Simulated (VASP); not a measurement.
A 71-atom supercell of AlN (wurtzite) holds Ti on the Al site with a neighbouring N vacancy in charge state -2. It is relaxed twice: without spin polarisation (0 μB, closed shell), and spin-polarised with the total moment held at 2 μB. An open-shell state with 0 μB was not tried. All values below come from PBE GGA, VASP's PBE PAW potentials (set 64) (plane waves; VASP). Run with PREC = Normal, LREAL = Auto, ISYM = 0, NELECT = 286.0, EDIFF = 1E-5, 400 eV cut-off, 1×1×1 Γ-centred mesh, Gaussian smearing of 0.050 eV, potentials Al N Ti.

The cell is charged, with a uniform compensating background. The supercell is sampled at Γ alone, which is coarse: total energies, pressure and levels can be off, energies of defects by several tenths of an eV.

Q: Which spin state lies lower, and by how much?

A: The state with 0 μB lies lower, by 0.18 eV.

The cell is a supercell with a defect, built from AlN (wurtzite).
